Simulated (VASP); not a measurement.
Method: PBE GGA with D3 dispersion (zero damping), VASP's PBE PAW potentials (set 64) (plane waves; VASP).

Input for VASP

**INCAR**
```
! general
SYSTEM  = IrO2
PREC    = Accurate
ENCUT   = 520
LREAL   = .FALSE.   ! projection in real space or not
LASPH   = .TRUE.

! electronic loop
EDIFF   = 1E-7
NELM    = 100   ! most electronic steps
ALGO    = Normal   ! blocked Davidson
LMAXMIX = 6   ! l cut-off of mixed one-centre charges

! smearing
ISMEAR  = 1   ! Methfessel-Paxton
SIGMA   = 0.1

! functional
GGA     = PE   ! PBE
IVDW    = 11   ! D3, zero damping

! ions
IBRION  = 2   ! conjugate gradients
NSW     = 30   ! most ionic steps
ISIF    = 4   ! ions and shape, fixed volume
EDIFFG  = -0.01

! output
LWAVE   = .FALSE.
LCHARG  = .FALSE.
```

KPOINTS:
```
Automatic
0
Gamma
7 7 10
```

**POSCAR**
```
IrO2
1
    4.6127841569     0.0000000000     0.0000000000
    0.0000000000     4.6127841569     0.0000000000
    0.0000000000     0.0000000000     3.2434627980
Ir O
2 4
Direct
  0.0000000000   0.0000000000   0.0000000000
  0.5000000000   0.5000000000   0.5000000000
  0.3082785294   0.3082785294   0.0000000000
  0.8082785294   0.1917214706   0.5000000000
  0.1917214706   0.8082785294   0.5000000000
  0.6917214706   0.6917214706   0.0000000000
```

POTCAR, in this order: Ir O (PBE.64 set). Program: vasp_std.

Output of the run:

OUTCAR:
```
 ion  position               nearest neighbor table
   1  0.000  0.000  0.000-   3 2.01   6 2.01   5 2.05   4 2.05   4 2.05   5 2.05
   2  0.500  0.500  0.500-   4 2.01   5 2.01   3 2.05   6 2.05   3 2.05   6 2.05
   3  0.308  0.308  0.000-   1 2.01   2 2.05   2 2.05
   4  0.808  0.192  0.500-   2 2.01   1 2.05   1 2.05
   5  0.192  0.808  0.500-   2 2.01   1 2.05   1 2.05
   6  0.692  0.692  0.000-   1 2.01   2 2.05   2 2.05
  LATTYP: Found a simple tetragonal cell.
 ALAT       =     4.6127841569
 C/A-ratio  =     0.7031464486
 Subroutine PRICEL returns:
 Original cell was already a primitive cell.
 Subroutine GETGRP returns: Found 16 space group operations
The static configuration has the point symmetry D_2h.
 The point group associated with its full space group is D_4h.
The dynamic configuration has the point symmetry D_2h.
 Subroutine INISYM returns: Found 16 space group operations
 Subroutine IBZKPT returns following result:
 Found     60 irreducible k-points:

 Following reciprocal coordinates:
            Coordinates               Weight
  0.000000  0.000000  0.000000      1.000000
  0.142857  0.000000  0.000000      4.000000
  0.285714  0.000000  0.000000      4.000000
...
```

**OSZICAR**
```
       N       E                     dE             d eps       ncg     rms          rms(c)
DAV:   1     0.472449302122E+03    0.47245E+03   -0.21552E+04  3000   0.166E+03
DAV:   2     0.124906112486E+02   -0.45996E+03   -0.45082E+03  3073   0.473E+02
DAV:   3    -0.476414506436E+02   -0.60132E+02   -0.58721E+02  4494   0.162E+02
DAV:   4    -0.502737899310E+02   -0.26323E+01   -0.25792E+01  3724   0.320E+01
DAV:   5    -0.503582362055E+02   -0.84446E-01   -0.84370E-01  4138   0.629E+00    0.422E+01
DAV:   6    -0.433223840037E+02    0.70359E+01   -0.58465E+01  4506   0.650E+01    0.215E+01
DAV:   7    -0.422521182023E+02    0.10703E+01   -0.86080E+00  4592   0.339E+01    0.130E+01
DAV:   8    -0.421487050163E+02    0.10341E+00   -0.90875E-01  4722   0.102E+01    0.165E+00
DAV:   9    -0.421435123438E+02    0.51927E-02   -0.32570E-02  3775   0.160E+00    0.755E-01
DAV:  10    -0.421392821149E+02    0.42302E-02   -0.13180E-02  4547   0.141E+00    0.155E-01
DAV:  11    -0.421390815705E+02    0.20054E-03   -0.22815E-03  3588   0.324E-01    0.599E-02
DAV:  12    -0.421390929141E+02   -0.11344E-04   -0.10793E-04  4009   0.122E-01    0.281E-02
DAV:  13    -0.421390930593E+02   -0.14520E-06   -0.16592E-05  3691   0.323E-02    0.772E-03
DAV:  14    -0.421390932052E+02   -0.14589E-06   -0.76430E-07  3889   0.660E-03    0.300E-03
DAV:  15    -0.421390930559E+02    0.14929E-06   -0.37599E-07  3110   0.497E-03    0.446E-04
DAV:  16    -0.421390930433E+02    0.12626E-07   -0.20127E-08  2033   0.122E-03
   1 F= -.43499511E+02 E0= -.43499644E+02  d E =-.434995E+02
       N       E                     dE             d eps       ncg     rms          rms(c)
DAV:   1    -0.421655413204E+02   -0.26448E-01   -0.31780E+00  3000   0.139E+01    0.139E+00
DAV:   2    -0.421538736938E+02    0.11668E-01   -0.99768E-02  4060   0.291E+00    0.815E-01
DAV:   3    -0.421456049667E+02    0.82687E-02   -0.12294E-02  3997   0.912E-01    0.252E-01
DAV:   4    -0.421452827444E+02    0.32222E-03   -0.28138E-03  4127   0.442E-01    0.858E-02
DAV:   5    -0.421452654430E+02    0.17301E-04   -0.22486E-04  3807   0.164E-01    0.326E-02
DAV:   6    -0.421452637432E+02    0.16998E-05   -0.21518E-05  4200   0.361E-02    0.113E-02
DAV:   7    -0.421452647657E+02   -0.10225E-05   -0.36788E-06  4097   0.170E-02    0.481E-03
DAV:   8    -0.421452650193E+02   -0.25363E-06   -0.44410E-07  3214   0.637E-03    0.131E-03
DAV:   9    -0.421452650481E+02   -0.28797E-07   -0.47695E-08  1827   0.217E-03
   2 F= -.43504512E+02 E0= -.43504990E+02  d E =-.500154E-02
       N       E                     dE             d eps       ncg     rms          rms(c)
DAV:   1    -0.421494612364E+02   -0.41962E-02   -0.39017E-01  3000   0.485E+00    0.490E-01
DAV:   2    -0.421479867340E+02    0.14745E-02   -0.12289E-02  4067   0.101E+00    0.288E-01
DAV:   3    -0.421469568976E+02    0.10298E-02   -0.15430E-03  3949   0.324E-01    0.866E-02
DAV:   4    -0.421469253647E+02    0.31533E-04   -0.34669E-04  4034   0.148E-01    0.271E-02
DAV:   5    -0.421469240195E+02    0.13451E-05   -0.25203E-05  3762   0.524E-02    0.109E-02
DAV:   6    -0.421469238746E+02    0.14495E-06   -0.25014E-06  4116   0.127E-02    0.353E-03
DAV:   7    -0.421469239919E+02   -0.11734E-06   -0.31144E-07  2588   0.474E-03    0.157E-03
DAV:   8    -0.421469240399E+02   -0.47940E-07   -0.37398E-08  1751   0.203E-03
   3 F= -.43506548E+02 E0= -.43506904E+02  d E =-.703706E-02
       N       E                     dE             d eps       ncg     rms          rms(c)
DAV:   1    -0.421475575223E+02   -0.63353E-03   -0.20432E-01  3000   0.352E+00    0.171E-01
DAV:   2    -0.421476558140E+02   -0.98292E-04   -0.41063E-03  4006   0.570E-01    0.939E-02
DAV:   3    -0.421475818975E+02    0.73917E-04   -0.11376E-04  4035   0.805E-02    0.470E-02
DAV:   4    -0.421475671005E+02    0.14797E-04   -0.28672E-05  4490   0.445E-02    0.144E-02
DAV:   5    -0.421475667893E+02    0.31124E-06   -0.28278E-06  4427   0.190E-02    0.608E-03
DAV:   6    -0.421475668081E+02   -0.18777E-07   -0.20805E-07  2119   0.433E-03
   4 F= -.43507216E+02 E0= -.43507566E+02  d E =-.668086E-03
       N       E                     dE             d eps       ncg     rms          rms(c)
DAV:   1    -0.421476038592E+02   -0.37070E-04   -0.18814E-02  3000   0.107E+00    0.518E-02
DAV:   2    -0.421476132135E+02   -0.93543E-05   -0.37950E-04  4007   0.173E-01    0.283E-02
DAV:   3    -0.421476064637E+02    0.67498E-05   -0.10397E-05  4018   0.242E-02    0.142E-02
DAV:   4    -0.421476051542E+02    0.13095E-05   -0.25698E-06  4387   0.129E-02    0.410E-03
DAV:   5    -0.421476051085E+02    0.45762E-07   -0.17934E-07  1852   0.529E-03
   5 F= -.43507262E+02 E0= -.43507611E+02  d E =-.714397E-03
```

File OUTCAR:
```
------------------------ aborting loop because EDIFF is reached ----------------------------------------
 Edisp (eV)   -1.35966
  FORCE on cell =-STRESS in cart. coord.  units (eV):
  Direction    XX          YY          ZZ          XY          YZ          ZX
  --------------------------------------------------------------------------------------
  Total      -5.92583    -5.92583    -5.93155     0.00000     0.00000     0.00000
  in kB    -137.57029  -137.57029  -137.70309     0.00000     0.00000     0.00000
  external pressure =     -137.61 kB  Pullay stress =        0.00 kB
  volume of cell :       69.01
      direct lattice vectors                 reciprocal lattice vectors
     4.631806684  0.000000000  0.000000000     0.215898475  0.000000000  0.000000000
     0.000000000  4.631806684  0.000000000    -0.000000000  0.215898475  0.000000000
     0.000000000  0.000000000  3.216876126     0.000000000  0.000000000  0.310860587
  FREE ENERGIE OF THE ION-ELECTRON SYSTEM (eV)
  ---------------------------------------------------
  free  energy   TOTEN  =       -43.5072619727 eV

  energy  without entropy=      -43.5083083429  energy(sigma->0) =      -43.50761076

 reached required accuracy - stopping structural energy minimisation
```
(Selected blocks of OUTCAR.)

### CONTCAR
```
IrO2
   1.00000000000000
     4.6318066841373708    0.0000000000000000    0.0000000000000000
     0.0000000000000000    4.6318066841373708    0.0000000000000000
     0.0000000000000000    0.0000000000000000    3.2168761258755976
  Ir              O
     2     4
Direct
     0.0000000000000000    0.0000000000000000    0.0000000000000000
     0.5000000000000000    0.5000000000000000    0.5000000000000000
     0.3082026489465245    0.3082026489465245    0.0000000000000000
     0.8082026489465245    0.1917973510534755    0.5000000000000000
     0.1917973510534755    0.8082026489465245    0.5000000000000000
     0.6917973510534755    0.6917973510534755    0.0000000000000000
```

The compound is IrO2 in the rutile structure. This cell is one point of a volume scan, at 1.06 of the reference volume. Symmetry was kept, so distortions that lower it aren't found.
